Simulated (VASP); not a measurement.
Computed with rev-vdW-DF2, VASP's PBE PAW potentials (set 64) (plane waves; VASP).

A VASP calculation is set up with these files.

**KPOINTS**
```
k-points along high-symmetry lines
10
Line-mode
Reciprocal
  0.000000   0.000000   0.000000 ! GAMMA
  0.000000   0.500000   0.000000 ! M

  0.000000   0.500000   0.000000 ! M
 -0.333333   0.666667   0.000000 ! K

 -0.333333   0.666667   0.000000 ! K
  0.000000   0.000000   0.000000 ! GAMMA

  0.000000   0.000000   0.000000 ! GAMMA
  0.000000   0.000000   0.500000 ! A

  0.000000   0.000000   0.500000 ! A
  0.000000   0.500000   0.500000 ! L

  0.000000   0.500000   0.500000 ! L
 -0.333333   0.666667   0.500000 ! H

 -0.333333   0.666667   0.500000 ! H
  0.000000   0.000000   0.500000 ! A

  0.000000   0.500000   0.500000 ! L
  0.000000   0.500000   0.000000 ! M

 -0.333333   0.666667   0.500000 ! H
 -0.333333   0.666667   0.000000 ! K
```

**INCAR**
```
! general
SYSTEM  =Er
PREC    =Accurate
ENCUT   =520
LREAL   =.False.   ! projection in real space or not
LASPH   =.True.   ! aspherical one-centre terms
ICHARG  =11

! electronic loop
EDIFF   =1E-7   ! SCF stop (eV)
NELM    =100
ALGO    =Normal   ! blocked Davidson
LMAXMIX =6

! smearing
ISMEAR  =0
SIGMA   =0.05

! functional
GGA     =MK
LUSE_VDW=.True.
AGGAC   =0.0
PARAM1  =0.1234568
PARAM2  =0.7114
ZAB_VDW =-1.8867

! output
LWAVE   =.False.
LCHARG  =.False.
LORBIT  =11
```

### POSCAR
```
Er
1
    1.7713872663    -3.0681323142     0.0000000000
    1.7713872663     3.0681323142     0.0000000000
    0.0000000000     0.0000000000     5.4510566723
Er
2
Direct
  0.3333330000   0.6666670000   0.2500000000
  0.6666670000   0.3333330000   0.7500000000
```

POTCAR, in this order: Er_3 (PBE.64 set). Program: vasp_std. Read from the step before: CHGCAR.

What VASP printed:

**OSZICAR**
```
       N       E                     dE             d eps       ncg     rms          rms(c)
DAV:   1     0.564918115054E+02    0.56492E+02   -0.87353E+03  3860   0.138E+03
DAV:   2    -0.190969475356E+01   -0.58402E+02   -0.56814E+02  3910   0.569E+02
DAV:   3    -0.467953304048E+01   -0.27698E+01   -0.25612E+01  4243   0.661E+01
DAV:   4    -0.478775459813E+01   -0.10822E+00   -0.10568E+00  4146   0.100E+01
DAV:   5    -0.479192156262E+01   -0.41670E-02   -0.41133E-02  4088   0.220E+00
DAV:   6    -0.479208023143E+01   -0.15867E-03   -0.15842E-03  3975   0.357E-01
DAV:   7    -0.479208947052E+01   -0.92391E-05   -0.92368E-05  4042   0.890E-02
DAV:   8    -0.479209010147E+01   -0.63095E-06   -0.63127E-06  3287   0.200E-02
DAV:   9    -0.479209015212E+01   -0.50649E-07   -0.50672E-07  2710   0.659E-03
   1 F= -.47920902E+01 E0= -.47896070E+01  d E =-.496622E-02
```

File OUTCAR:
```
 val. band max:        3.0729568296   @ k =  -0.1481   0.2963   0.0000

 cond. band min:       3.1701544393   @ k =   0.0000   0.5000   0.5000



 k-point     1 :       0.0000    0.0000    0.0000
  band No.  band energies     occupation
      1     -21.9103      2.00000
      2     -21.3421      2.00000
      3     -21.3421      2.00000
      4     -21.2226      2.00000
      5     -21.2226      2.00000
      6     -21.1630      2.00000
      7      -2.4905      2.00000
      8       0.7727      2.00000
      9       4.3767      0.00000
     10       4.9831      0.00000
     11       4.9853      0.00000
     12       5.5620      0.00000
     13       5.7716      0.00000

 k-point     2 :       0.0000    0.0556    0.0000
  band No.  band energies     occupation
      1     -21.9036      2.00000
      2     -21.3548      2.00000
      3     -21.3467      2.00000
      4     -21.2363      2.00000
      5     -21.2241      2.00000
      6     -21.1665      2.00000
      7      -2.4144      2.00000
      8       0.8467      2.00000
      9       4.2843      0.00000
     10       4.7708      0.00000
     11       5.0573      0.00000
     12       5.7280      0.00000
     13       5.7703      0.00000

 k-point     3 :       0.0000    0.1111    0.0000
  band No.  band energies     occupation
      1     -21.8841      2.00000
      2     -21.3914      2.00000
      3     -21.3596      2.00000
      4     -21.2753      2.00000
      5     -21.2285      2.00000
      6     -21.1768      2.00000
      7      -2.1905      2.00000
      8       1.0592      2.00000
      9       4.0289      0.00000
     10       4.3703      0.00000
     11       5.2736      0.00000
     12       5.4291      0.00000
     13       5.8742      0.00000

 k-point     4 :       0.0000    0.1667    0.0000
  band No.  band energies     occupation
      1     -21.8528      2.00000
      2     -21.4477      2.00000
      3     -21.3789      2.00000
      4     -21.3336      2.00000
...
```

The 4f electrons are frozen in the core of the lanthanide potential, so 4f levels and their magnetism are missing. Er is a metal here: bands cross the Fermi level, and the printed band maximum and minimum don't bound a gap. The density is held fixed in this step, so its total energy and stress have no physical meaning.

The compound is Er in the hcp structure. It was relaxed first.
